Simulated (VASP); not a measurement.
Level of theory: PBE GGA, VASP's PBE PAW potentials (set 64) (plane waves; VASP).

VASP ran on this input.

File KPOINTS:
```
Automatic mesh
0
Gamma
3 3 1
0 0 0
```

INCAR:
```
ALGO=Normal
DIPOL=0.5 0.5 0.5
EDIFF=1E-5
EDIFFG=-0.03
ENCUT=450
GGA=PE
IBRION=2
IDIPOL=3
ISIF=2
ISMEAR=0
LASPH=.True.
LCHARG=.False.
LDIPOL=.True.
LMAXMIX=4
LREAL=Auto
LWAVE=.True.
NELM=100
NELMIN=4
NSW=70
PREC=Normal
SIGMA=0.05
SYMPREC=1E-4
SYSTEM=Ge(100) film, H-ended
```

### POSCAR
```
Ge(100) film, H-ended
1
    8.1458700000     0.0000000000     0.0000000000
    0.0000000000     8.1458700000     0.0000000000
    0.0000000000     0.0000000000    31.3220000000
Ge H
44 16
Direct
  0.0000000000   0.0000000000   0.2701300000
  0.2500000000   0.0000000000   0.3161040000
  0.2500000000   0.2500000000   0.3620780000
  0.0000000000   0.2500000000   0.4080520000
  0.0000000000   0.0000000000   0.4540260000
  0.2500000000   0.0000000000   0.5000000000
  0.2500000000   0.2500000000   0.5459740000
  0.0000000000   0.2500000000   0.5919480000
  0.0000000000   0.0000000000   0.6379220000
  0.2500000000   0.0000000000   0.6838960000
  0.2500000000   0.2500000000   0.7298700000
  0.0000000000   0.5000000000   0.2701300000
  0.2500000000   0.5000000000   0.3161040000
  0.2500000000   0.7500000000   0.3620780000
  0.0000000000   0.7500000000   0.4080520000
  0.0000000000   0.5000000000   0.4540260000
  0.2500000000   0.5000000000   0.5000000000
  0.2500000000   0.7500000000   0.5459740000
  0.0000000000   0.7500000000   0.5919480000
  0.0000000000   0.5000000000   0.6379220000
  0.2500000000   0.5000000000   0.6838960000
  0.2500000000   0.7500000000   0.7298700000
  0.5000000000   0.0000000000   0.2701300000
  0.7500000000   0.0000000000   0.3161040000
  0.7500000000   0.2500000000   0.3620780000
  0.5000000000   0.2500000000   0.4080520000
  0.5000000000   0.0000000000   0.4540260000
  0.7500000000   0.0000000000   0.5000000000
  0.7500000000   0.2500000000   0.5459740000
  0.5000000000   0.2500000000   0.5919480000
  0.5000000000   0.0000000000   0.6379220000
  0.7500000000   0.0000000000   0.6838960000
  0.7500000000   0.2500000000   0.7298700000
  0.5000000000   0.5000000000   0.2701300000
  0.7500000000   0.5000000000   0.3161040000
  0.7500000000   0.7500000000   0.3620780000
  0.5000000000   0.7500000000   0.4080520000
  0.5000000000   0.5000000000   0.4540260000
  0.7500000000   0.5000000000   0.5000000000
  0.7500000000   0.7500000000   0.5459740000
  0.5000000000   0.7500000000   0.5919480000
  0.5000000000   0.5000000000   0.6379220000
  0.7500000000   0.5000000000   0.6838960000
  0.7500000000   0.7500000000   0.7298700000
  0.0000000000   0.1484190000   0.2394480000
  0.0000000000  -0.1484190000   0.2394480000
  0.3984190000   0.2500000000   0.7605520000
  0.1015810000   0.2500000000   0.7605520000
  0.0000000000   0.6484190000   0.2394480000
  0.0000000000   0.3515810000   0.2394480000
  0.3984190000   0.7500000000   0.7605520000
  0.1015810000   0.7500000000   0.7605520000
  0.5000000000   0.1484190000   0.2394480000
  0.5000000000  -0.1484190000   0.2394480000
  0.8984190000   0.2500000000   0.7605520000
  0.6015810000   0.2500000000   0.7605520000
  0.5000000000   0.6484190000   0.2394480000
  0.5000000000   0.3515810000   0.2394480000
  0.8984190000   0.7500000000   0.7605520000
  0.6015810000   0.7500000000   0.7605520000
```

POTCAR, in this order: Ge H (PBE.64 set). Program: vasp_std.

The run wrote:

**OSZICAR**
```
...
DAV:   3    -0.247428606615E+03   -0.11708E+03   -0.11534E+03   932   0.642E+01
DAV:   4    -0.251798443100E+03   -0.43698E+01   -0.43365E+01  1028   0.129E+01
DAV:   5    -0.251914756928E+03   -0.11631E+00   -0.11611E+00  1004   0.207E+00    0.179E+01
DAV:   6    -0.247982962016E+03    0.39318E+01   -0.21007E+00  1044   0.430E+00    0.107E+01
DAV:   7    -0.246451977692E+03    0.15310E+01   -0.83926E+00   876   0.603E+00    0.201E+00
DAV:   8    -0.246399570229E+03    0.52407E-01   -0.89465E-01   900   0.233E+00    0.122E+00
DAV:   9    -0.246392419071E+03    0.71512E-02   -0.24213E-01   916   0.979E-01    0.459E-01
DAV:  10    -0.246396588721E+03   -0.41697E-02   -0.38802E-02   884   0.465E-01    0.210E-01
DAV:  11    -0.246395784961E+03    0.80376E-03   -0.82170E-03   908   0.189E-01    0.943E-02
DAV:  12    -0.246395983418E+03   -0.19846E-03   -0.26993E-03   916   0.102E-01    0.538E-02
DAV:  13    -0.246398287058E+03   -0.23036E-02   -0.96288E-04   828   0.605E-02    0.338E-02
DAV:  14    -0.246399926964E+03   -0.16399E-02   -0.31141E-04   860   0.358E-02    0.184E-02
DAV:  15    -0.246400808050E+03   -0.88109E-03   -0.19321E-04   868   0.231E-02    0.105E-02
DAV:  16    -0.246401104518E+03   -0.29647E-03   -0.61353E-05   780   0.123E-02    0.497E-03
DAV:  17    -0.246401309333E+03   -0.20481E-03   -0.11390E-05   628   0.603E-03    0.437E-03
DAV:  18    -0.246401570497E+03   -0.26116E-03   -0.19582E-05   708   0.650E-03    0.221E-03
DAV:  19    -0.246401717234E+03   -0.14674E-03   -0.10568E-05   668   0.441E-03    0.237E-03
DAV:  20    -0.246401760695E+03   -0.43462E-04   -0.14469E-06   604   0.191E-03    0.815E-04
DAV:  21    -0.246401789798E+03   -0.29103E-04   -0.15319E-06   588   0.181E-03    0.847E-04
DAV:  22    -0.246401794930E+03   -0.51324E-05   -0.33893E-07   532   0.104E-03
   1 F= -.24640179E+03 E0= -.24640179E+03  d E =-.246402E+03
       N       E                     dE             d eps       ncg     rms          rms(c)
DAV:   1    -0.246415440003E+03   -0.13650E-01   -0.94672E-01   853   0.214E+00    0.353E-01
DAV:   2    -0.246422598309E+03   -0.71583E-02   -0.84155E-02   932   0.575E-01    0.179E-01
DAV:   3    -0.246422492569E+03    0.10574E-03   -0.16045E-03  1012   0.825E-02    0.108E-01
DAV:   4    -0.246422354398E+03    0.13817E-03   -0.35844E-04   932   0.391E-02    0.174E-02
DAV:   5    -0.246422337597E+03    0.16801E-04   -0.38109E-05   884   0.145E-02    0.932E-03
DAV:   6    -0.246422350866E+03   -0.13269E-04   -0.25232E-05   693   0.953E-03    0.433E-03
DAV:   7    -0.246422377102E+03   -0.26236E-04   -0.48874E-06   540   0.485E-03    0.221E-03
DAV:   8    -0.246422408074E+03   -0.30972E-04   -0.23961E-06   574   0.245E-03    0.116E-03
DAV:   9    -0.246422439556E+03   -0.31482E-04   -0.32101E-06   612   0.226E-03    0.632E-04
DAV:  10    -0.246422457794E+03   -0.18238E-04   -0.20211E-06   596   0.161E-03    0.321E-04
DAV:  11    -0.246422464462E+03   -0.66673E-05   -0.95711E-07   580   0.100E-03
   2 F= -.24642246E+03 E0= -.24642246E+03  d E =-.206695E-01
       N       E                     dE             d eps       ncg     rms          rms(c)
DAV:   1    -0.246424134611E+03   -0.16768E-02   -0.55883E-02   853   0.521E-01    0.863E-02
DAV:   2    -0.246424563722E+03   -0.42911E-03   -0.49928E-03   932   0.140E-01    0.433E-02
DAV:   3    -0.246424561518E+03    0.22037E-05   -0.93904E-05   996   0.200E-02    0.260E-02
DAV:   4    -0.246424558918E+03    0.26006E-05   -0.19191E-05   692   0.962E-03
   3 F= -.24642456E+03 E0= -.24642456E+03  d E =-.227640E-01
       N       E                     dE             d eps       ncg     rms          rms(c)
DAV:   1    -0.246430563286E+03   -0.60018E-02   -0.11827E-01   784   0.870E-01    0.888E-02
DAV:   2    -0.246430738664E+03   -0.17538E-03   -0.29124E-03   949   0.115E-01    0.450E-02
DAV:   3    -0.246430713835E+03    0.24829E-04   -0.16292E-04   940   0.316E-02    0.224E-02
DAV:   4    -0.246430710817E+03    0.30186E-05   -0.58411E-05   884   0.134E-02
   4 F= -.24643071E+03 E0= -.24643071E+03  d E =-.615190E-02
       N       E                     dE             d eps       ncg     rms          rms(c)
DAV:   1    -0.246436781128E+03   -0.60673E-02   -0.73239E-01   791   0.216E+00    0.223E-01
DAV:   2    -0.246437901938E+03   -0.11208E-02   -0.18154E-02   957   0.287E-01    0.113E-01
DAV:   3    -0.246437763483E+03    0.13846E-03   -0.96866E-04   948   0.772E-02    0.565E-02
DAV:   4    -0.246437740902E+03    0.22580E-04   -0.34549E-04   892   0.327E-02    0.167E-02
DAV:   5    -0.246437745418E+03   -0.45159E-05   -0.14480E-05   628   0.102E-02
   5 F= -.24643775E+03 E0= -.24643775E+03  d E =-.131865E-01
       N       E                     dE             d eps       ncg     rms          rms(c)
DAV:   1    -0.246442929055E+03   -0.51882E-02   -0.17059E-01   770   0.102E+00    0.109E-01
DAV:   2    -0.246443352793E+03   -0.42374E-03   -0.54651E-03   956   0.162E-01    0.574E-02
DAV:   3    -0.246443329494E+03    0.23299E-04   -0.23141E-04   916   0.370E-02    0.304E-02
DAV:   4    -0.246443331768E+03   -0.22742E-05   -0.77135E-05   868   0.177E-02
   6 F= -.24644333E+03 E0= -.24644333E+03  d E =-.558635E-02
       N       E                     dE             d eps       ncg     rms          rms(c)
DAV:   1    -0.246446313585E+03   -0.29841E-02   -0.25188E-01   784   0.123E+00    0.135E-01
DAV:   2    -0.246446938717E+03   -0.62513E-03   -0.80882E-03   956   0.196E-01    0.710E-02
DAV:   3    -0.246446905547E+03    0.33170E-04   -0.33829E-04   909   0.447E-02    0.372E-02
DAV:   4    -0.246446906176E+03   -0.62873E-06   -0.10891E-04   909   0.211E-02    0.932E-03
DAV:   5    -0.246446906974E+03   -0.79819E-06   -0.85566E-06   492   0.798E-03
   7 F= -.24644691E+03 E0= -.24644691E+03  d E =-.916156E-02
       N       E                     dE             d eps       ncg     rms          rms(c)
DAV:   1    -0.246446948446E+03   -0.42270E-04   -0.56165E-02   770   0.582E-01    0.633E-02
DAV:   2    -0.246447091196E+03   -0.14275E-03   -0.18344E-03   956   0.937E-02    0.331E-02
DAV:   3    -0.246447083001E+03    0.81950E-05   -0.76784E-05   916   0.214E-02    0.175E-02
DAV:   4    -0.246447082995E+03    0.54288E-08   -0.22987E-05   564   0.103E-02
   8 F= -.24644708E+03 E0= -.24644708E+03  d E =-.933758E-02
       N       E                     dE             d eps       ncg     rms          rms(c)
DAV:   1    -0.246448862963E+03   -0.17800E-02   -0.15536E-01   770   0.100E+00    0.107E-01
DAV:   2    -0.246449277329E+03   -0.41437E-03   -0.58777E-03   948   0.160E-01    0.497E-02
DAV:   3    -0.246449260075E+03    0.17253E-04   -0.20080E-04   964   0.347E-02    0.277E-02
DAV:   4    -0.246449259626E+03    0.44940E-06   -0.71206E-05   916   0.166E-02
   9 F= -.24644926E+03 E0= -.24644926E+03  d E =-.217663E-02
       N       E                     dE             d eps       ncg     rms          rms(c)
DAV:   1    -0.246449286501E+03   -0.26426E-04   -0.49265E-03   784   0.179E-01    0.208E-02
DAV:   2    -0.246449301296E+03   -0.14794E-04   -0.20074E-04   948   0.292E-02    0.101E-02
DAV:   3    -0.246449301241E+03    0.54393E-07   -0.56603E-06   492   0.631E-03    0.530E-03
DAV:   4    -0.246449302180E+03   -0.93912E-06   -0.37928E-06   449   0.431E-03
  10 F= -.24644930E+03 E0= -.24644930E+03  d E =-.221919E-02
       N       E                     dE             d eps       ncg     rms          rms(c)
DAV:   1    -0.246450034459E+03   -0.73322E-03   -0.12763E-01   785   0.838E-01    0.110E-01
DAV:   2    -0.246450664306E+03   -0.62985E-03   -0.74835E-03   940   0.174E-01    0.529E-02
DAV:   3    -0.246450642832E+03    0.21474E-04   -0.15959E-04   964   0.312E-02    0.305E-02
DAV:   4    -0.246450640643E+03    0.21890E-05   -0.74893E-05   900   0.190E-02
  11 F= -.24645064E+03 E0= -.24645064E+03  d E =-.133846E-02
```

**OUTCAR**
```
------------------------ aborting loop because EDIFF is reached ----------------------------------------
  FORCE on cell =-STRESS in cart. coord.  units (eV):
  Direction    XX          YY          ZZ          XY          YZ          ZX
  --------------------------------------------------------------------------------------
  Total       10.3497115     10.3497115     -1.8378446      0.0000000      0.0000000      0.0000000
  in kB        7.9783740      7.9783740     -1.4167556      0.0000000      0.0000000      0.0000000
  external PRESSURE =       4.8466642 kB  Pullay stress =       0.0000000 kB
  volume of cell :     2078.38
      direct lattice vectors                 reciprocal lattice vectors
     8.145870000  0.000000000  0.000000000     0.122761596  0.000000000  0.000000000
     0.000000000  8.145870000  0.000000000     0.000000000  0.122761596  0.000000000
     0.000000000  0.000000000 31.322000000     0.000000000  0.000000000  0.031926441
 POSITION                                       TOTAL-FORCE (eV/Angst)
 -----------------------------------------------------------------------------------
      0.00000      0.00000      8.47822        -0.000000      0.000000      0.019659
      2.03647      0.00000      9.88823         0.000000      0.000000     -0.006054
      2.03647      2.03647     11.32803         0.000000      0.000000      0.014950
      0.00000      2.03647     12.76646        -0.000000      0.000000      0.005459
      0.00000      0.00000     14.21194         0.000000      0.000000      0.005234
      2.03647      0.00000     15.66100         0.000000      0.000000     -0.000000
      2.03647      2.03647     17.11006         0.000000      0.000000     -0.005234
      0.00000      2.03647     18.55554         0.000000      0.000000     -0.005459
      0.00000      0.00000     19.99397        -0.000000      0.000000     -0.014950
      2.03647      0.00000     21.43377         0.000000      0.000000      0.006054
      2.03647      2.03647     22.84378         0.000000      0.000000     -0.019659
      0.00000      4.07294      8.47822         0.000000      0.000000      0.019659
      2.03647      4.07294      9.88823         0.000000      0.000000     -0.006054
      2.03647      6.10940     11.32803         0.000000      0.000000      0.014950
      0.00000      6.10940     12.76646         0.000000      0.000000      0.005459
      0.00000      4.07294     14.21194         0.000000      0.000000      0.005234
      2.03647      4.07294     15.66100         0.000000      0.000000     -0.000000
      2.03647      6.10940     17.11006         0.000000      0.000000     -0.005234
      0.00000      6.10940     18.55554         0.000000      0.000000     -0.005459
      0.00000      4.07294     19.99397         0.000000      0.000000     -0.014950
      2.03647      4.07294     21.43377         0.000000      0.000000      0.006054
      2.03647      6.10940     22.84378         0.000000      0.000000     -0.019659
      4.07294      0.00000      8.47822         0.000000      0.000000      0.019659
      6.10940      0.00000      9.88823         0.000000      0.000000     -0.006054
      6.10940      2.03647     11.32803         0.000000      0.000000      0.014950
      4.07294      2.03647     12.76646        -0.000000      0.000000      0.005459
      4.07294      0.00000     14.21194        -0.000000      0.000000      0.005234
      6.10940      0.00000     15.66100         0.000000      0.000000     -0.000000
      6.10940      2.03647     17.11006         0.000000      0.000000     -0.005234
      4.07294      2.03647     18.55554        -0.000000      0.000000     -0.005459
      4.07294      0.00000     19.99397        -0.000000      0.000000     -0.014950
      6.10940      0.00000     21.43377         0.000000      0.000000      0.006054
      6.10940      2.03647     22.84378         0.000000      0.000000     -0.019659
      4.07294      4.07294      8.47822         0.000000      0.000000      0.019659
      6.10940      4.07294      9.88823        -0.000000      0.000000     -0.006054
      6.10940      6.10940     11.32803         0.000000      0.000000      0.014950
      4.07294      6.10940     12.76646        -0.000000      0.000000      0.005459
      4.07294      4.07294     14.21194         0.000000      0.000000      0.005234
      6.10940      4.07294     15.66100         0.000000      0.000000     -0.000000
      6.10940      6.10940     17.11006         0.000000      0.000000     -0.005234
      4.07294      6.10940     18.55554        -0.000000      0.000000     -0.005459
      4.07294      4.07294     19.99397         0.000000      0.000000     -0.014950
      6.10940      4.07294     21.43377         0.000000      0.000000      0.006054
      6.10940      6.10940     22.84378         0.000000      0.000000     -0.019659
      0.00000      1.22861      7.53127         0.000000     -0.012153      0.001427
      0.00000      6.91726      7.53127         0.000000      0.012153      0.001427
      3.26508      2.03647     23.79073        -0.012153      0.000000     -0.001427
      0.80785      2.03647     23.79073         0.012153      0.000000     -0.001427
      0.00000      5.30155      7.53127        -0.000000     -0.012153      0.001427
      0.00000      2.84432      7.53127        -0.000000      0.012153      0.001427
      3.26508      6.10940     23.79073        -0.012153      0.000000     -0.001427
      0.80785      6.10940     23.79073         0.012153      0.000000     -0.001427
      4.07294      1.22861      7.53127        -0.000000     -0.012153      0.001427
      4.07294      6.91726      7.53127         0.000000      0.012153      0.001427
      7.33802      2.03647     23.79073        -0.012153      0.000000     -0.001427
      4.88079      2.03647     23.79073         0.012153      0.000000     -0.001427
      4.07294      5.30155      7.53127        -0.000000     -0.012153      0.001427
      4.07294      2.84432      7.53127        -0.000000      0.012153      0.001427
      7.33802      6.10940     23.79073        -0.012153      0.000000     -0.001427
      4.88079      6.10940     23.79073         0.012153      0.000000     -0.001427
 -----------------------------------------------------------------------------------
    total drift:                                0.000000      0.000000     -0.000000
  FREE ENERGIE OF THE ION-ELECTRON SYSTEM (eV)
  ---------------------------------------------------
  free  energy   TOTEN  =      -246.4506406430 eV

  energy  without entropy=     -246.4506406426  energy(sigma->0) =     -246.45064064

 reached required accuracy - stopping structural energy minimisation
```
(Selected blocks of OUTCAR.)

CONTCAR:
```
Ge(100) film, H-ended
   1.00000000000000
     8.1458700000000004    0.0000000000000000    0.0000000000000000
     0.0000000000000000    8.1458700000000004    0.0000000000000000
     0.0000000000000000    0.0000000000000000   31.3219999999999992
  Ge              H
    44    16
Direct
     0.0000000000000000    0.0000000000000000    0.2706793113058210
     0.2500000000000000    0.0000000000000000    0.3156960769762386
     0.2500000000000000    0.2500000000000000    0.3616638103231459
     0.0000000000000000    0.2500000000000000    0.4075876453623095
     0.0000000000000000    0.0000000000000000    0.4537366021335712
     0.2500000000000000    0.0000000000000000    0.5000000000000000
     0.2500000000000000    0.2500000000000000    0.5462633978664287
     0.0000000000000000    0.2500000000000000    0.5924123546376903
     0.0000000000000000    0.0000000000000000    0.6383361896768541
     0.2500000000000000    0.0000000000000000    0.6843039230237613
     0.2500000000000000    0.2500000000000000    0.7293206886941790
     0.0000000000000000    0.5000000000000000    0.2706793113058210
     0.2500000000000000    0.5000000000000000    0.3156960769762386
     0.2500000000000000    0.7500000000000000    0.3616638103231459
     0.0000000000000000    0.7500000000000000    0.4075876453623095
     0.0000000000000000    0.5000000000000000    0.4537366021335712
     0.2500000000000000    0.5000000000000000    0.5000000000000000
     0.2500000000000000    0.7500000000000000    0.5462633978664287
     0.0000000000000000    0.7500000000000000    0.5924123546376903
     0.0000000000000000    0.5000000000000000    0.6383361896768541
     0.2500000000000000    0.5000000000000000    0.6843039230237613
     0.2500000000000000    0.7500000000000000    0.7293206886941790
     0.5000000000000000    0.0000000000000000    0.2706793113058210
     0.7500000000000000    0.0000000000000000    0.3156960769762386
     0.7500000000000000    0.2500000000000000    0.3616638103231459
     0.5000000000000000    0.2500000000000000    0.4075876453623095
     0.5000000000000000    0.0000000000000000    0.4537366021335712
     0.7500000000000000    0.0000000000000000    0.5000000000000000
     0.7500000000000000    0.2500000000000000    0.5462633978664287
     0.5000000000000000    0.2500000000000000    0.5924123546376903
     0.5000000000000000    0.0000000000000000    0.6383361896768541
     0.7500000000000000    0.0000000000000000    0.6843039230237613
     0.7500000000000000    0.2500000000000000    0.7293206886941790
     0.5000000000000000    0.5000000000000000    0.2706793113058210
     0.7500000000000000    0.5000000000000000    0.3156960769762386
     0.7500000000000000    0.7500000000000000    0.3616638103231459
     0.5000000000000000    0.7500000000000000    0.4075876453623095
     0.5000000000000000    0.5000000000000000    0.4537366021335712
     0.7500000000000000    0.5000000000000000    0.5000000000000000
     0.7500000000000000    0.7500000000000000    0.5462633978664287
     0.5000000000000000    0.7500000000000000    0.5924123546376903
     0.5000000000000000    0.5000000000000000    0.6383361896768541
     0.7500000000000000    0.5000000000000000    0.6843039230237613
     0.7500000000000000    0.7500000000000000    0.7293206886941790
     0.0000000000000000    0.1508267260847103    0.2404466331522388
     0.0000000000000000    0.8491732739152896    0.2404466331522388
     0.4008267260847104    0.2500000000000000    0.7595533668477612
     0.0991732739152896    0.2500000000000000    0.7595533668477612
     0.0000000000000000    0.6508267260847104    0.2404466331522388
     0.0000000000000000    0.3491732739152896    0.2404466331522388
     0.4008267260847104    0.7500000000000000    0.7595533668477612
     0.0991732739152896    0.7500000000000000    0.7595533668477612
     0.5000000000000000    0.1508267260847103    0.2404466331522388
     0.5000000000000000    0.8491732739152896    0.2404466331522388
     0.9008267260847104    0.2500000000000000    0.7595533668477612
     0.5991732739152896    0.2500000000000000    0.7595533668477612
     0.5000000000000000    0.6508267260847104    0.2404466331522388
     0.5000000000000000    0.3491732739152896    0.2404466331522388
     0.9008267260847104    0.7500000000000000    0.7595533668477612
     0.5991732739152896    0.7500000000000000    0.7595533668477612
```

The cell is a thin slab with vacuum, built from Ge (diamond).
